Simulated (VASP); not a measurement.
Output of a VASP run:

File OSZICAR:
```
...
DAV:   7    -0.415894926654E+02   -0.18216E-05   -0.74106E-07  1221   0.885E-03    0.752E-03
DAV:   8    -0.415894917371E+02    0.92831E-06   -0.65536E-07  1016   0.860E-03    0.311E-03
DAV:   9    -0.415894932199E+02   -0.14828E-05   -0.14166E-06   970   0.112E-02    0.111E-03
DAV:  10    -0.415894932637E+02   -0.43845E-07   -0.13950E-07   876   0.267E-03
   3 F= -.41589493E+02 E0= -.41589493E+02  d E =-.738185E-02
       N       E                     dE             d eps       ncg     rms          rms(c)
DAV:   1    -0.415952268277E+02   -0.57336E-02   -0.26812E-01   958   0.378E+00    0.472E-01
DAV:   2    -0.415924665899E+02    0.27602E-02   -0.17639E-02  1099   0.154E+00    0.241E-01
DAV:   3    -0.415912883072E+02    0.11783E-02   -0.25423E-03  1380   0.578E-01    0.132E-01
DAV:   4    -0.415910939705E+02    0.19434E-03   -0.60512E-04  1335   0.329E-01    0.405E-02
DAV:   5    -0.415911383473E+02   -0.44377E-04   -0.26499E-04  1206   0.172E-01    0.167E-02
DAV:   6    -0.415910967443E+02    0.41603E-04   -0.10933E-04  1016   0.105E-01    0.120E-02
DAV:   7    -0.415911264002E+02   -0.29656E-04   -0.19972E-05  1016   0.392E-02    0.204E-03
DAV:   8    -0.415911193978E+02    0.70024E-05   -0.28371E-06  1112   0.168E-02    0.234E-03
DAV:   9    -0.415911242140E+02   -0.48162E-05   -0.35931E-07  1095   0.612E-03    0.163E-03
DAV:  10    -0.415911198066E+02    0.44074E-05   -0.12006E-07   815   0.356E-03    0.332E-04
DAV:  11    -0.415911238511E+02   -0.40445E-05   -0.58709E-08   583   0.302E-03    0.114E-04
DAV:  12    -0.415911233701E+02    0.48097E-06   -0.51900E-09   496   0.814E-04    0.870E-05
DAV:  13    -0.415911235840E+02   -0.21390E-06   -0.12808E-09   494   0.417E-04    0.557E-05
DAV:  14    -0.415911234141E+02    0.16994E-06   -0.60732E-10   489   0.303E-04    0.308E-05
DAV:  15    -0.415911233072E+02    0.10689E-06   -0.27650E-10   486   0.197E-04    0.105E-05
DAV:  16    -0.415911232969E+02    0.10339E-07   -0.70860E-11   488   0.100E-04
   4 F= -.41591123E+02 E0= -.41591123E+02  d E =-.163003E-02
       N       E                     dE             d eps       ncg     rms          rms(c)
DAV:   1    -0.415949006262E+02   -0.37773E-02   -0.21831E-01   957   0.341E+00    0.427E-01
DAV:   2    -0.415926667895E+02    0.22338E-02   -0.14297E-02  1101   0.140E+00    0.217E-01
DAV:   3    -0.415917123084E+02    0.95448E-03   -0.20583E-03  1377   0.523E-01    0.119E-01
DAV:   4    -0.415915507043E+02    0.16160E-03   -0.49410E-04  1328   0.297E-01    0.362E-02
DAV:   5    -0.415915930306E+02   -0.42326E-04   -0.22020E-04  1190   0.156E-01    0.150E-02
DAV:   6    -0.415915546268E+02    0.38404E-04   -0.89499E-05  1015   0.949E-02    0.109E-02
DAV:   7    -0.415915801802E+02   -0.25553E-04   -0.15861E-05  1018   0.349E-02    0.187E-03
DAV:   8    -0.415915737466E+02    0.64336E-05   -0.23938E-06  1081   0.155E-02    0.206E-03
DAV:   9    -0.415915780759E+02   -0.43293E-05   -0.31358E-07  1064   0.570E-03    0.147E-03
DAV:  10    -0.415915742859E+02    0.37900E-05   -0.92294E-08   734   0.312E-03    0.278E-04
DAV:  11    -0.415915778548E+02   -0.35688E-05   -0.48969E-08   562   0.269E-03    0.945E-05
DAV:  12    -0.415915773492E+02    0.50560E-06   -0.47481E-09   496   0.751E-04    0.784E-05
DAV:  13    -0.415915775315E+02   -0.18235E-06   -0.11497E-09   494   0.380E-04    0.480E-05
DAV:  14    -0.415915773956E+02    0.13587E-06   -0.49517E-10   492   0.268E-04    0.243E-05
DAV:  15    -0.415915772991E+02    0.96559E-07   -0.23761E-10   487   0.179E-04
   5 F= -.41591577E+02 E0= -.41591577E+02  d E =-.208404E-02
```

File OUTCAR:
```
------------------------ aborting loop because EDIFF is reached ----------------------------------------
  FORCE on cell =-STRESS in cart. coord.  units (eV):
  Direction    XX          YY          ZZ          XY          YZ          ZX
  --------------------------------------------------------------------------------------
  Total        0.4885072      0.4885073      0.4940282      0.0000000      0.0000000      0.0000000
  in kB       11.7490382     11.7490405     11.8818225      0.0000000      0.0000000      0.0000000
  external PRESSURE =      11.7933004 kB  Pullay stress =       0.0000000 kB
  volume of cell :       66.62
      direct lattice vectors                 reciprocal lattice vectors
     1.823534926 -3.158455457  0.000000000     0.274192719 -0.158305224  0.000000000
     1.823534926  3.158455457 -0.000000000     0.274192719  0.158305224  0.000000000
    -0.000000000  0.000000000  5.783096333     0.000000000  0.000000000  0.172917749
 POSITION                                       TOTAL-FORCE (eV/Angst)
 -----------------------------------------------------------------------------------
      0.00000      0.00000     -0.00000        -0.000000     -0.000000      0.000000
      1.82353      1.05282      1.46357        -0.000000      0.000000      0.006335
      1.82353     -1.05282      4.31953         0.000000      0.000000     -0.006335
 -----------------------------------------------------------------------------------
    total drift:                                0.000000     -0.000000      0.000000
  FREE ENERGIE OF THE ION-ELECTRON SYSTEM (eV)
  ---------------------------------------------------
  free  energy   TOTEN  =       -41.5915772991 eV

  energy  without entropy=      -41.5915772991  energy(sigma->0) =      -41.59157730

 reached required accuracy - stopping structural energy minimisation
```
(Selected blocks of OUTCAR.)

### POSCAR
```
SnS2
1
    1.8139019582    -3.1417706283     0.0000000000
    1.8139019582     3.1417706283     0.0000000000
    0.0000000000     0.0000000000     5.8446833078
Sn S
1 2
Direct
  0.0000000000   0.0000000000   0.0000000000
  0.3333330000   0.6666670000   0.2478206630
  0.6666670000   0.3333330000   0.7521793370
```

Q: Reconstruct the remaining input files.

A: This is not unique; one that fits is the input of the run itself, r2SCAN+rVV10, plane waves, VASP's PBE PAW potentials (set 64).

**INCAR**
```
# general
SYSTEM    =  SnS2
PREC      =  Accurate
ENCUT     =  520
LREAL     =  F   # projection in real space or not
LASPH     =  T   # aspherical one-centre terms

# electronic loop
EDIFF     =  1E-7   # SCF stop (eV)
NELM      =  100
ALGO      =  Normal
LMAXMIX   =  4
LMIXTAU   =  T

# smearing
ISMEAR    =  0   # Gaussian
SIGMA     =  0.05   # width (eV)

# functional
METAGGA   =  R2SCAN
LUSE_VDW  =  T
BPARAM    =  11.95
CPARAM    =  0.0093

# ions
IBRION    =  2   # conjugate gradients
NSW       =  30
ISIF      =  4
EDIFFG    =  -0.01   # ionic stop

# output
LWAVE     =  F
LCHARG    =  F
```

KPOINTS:
```
Automatic mesh
0
Gamma
7 7 4
0 0 0
```

POTCAR, in this order: Sn_d S (PBE.64 set). Program: vasp_std.

The compound is SnS2 in the 1T layered structure. This cell is one point of a volume scan, at 0.97 of the reference volume. Symmetry was kept, so distortions that lower it aren't found.
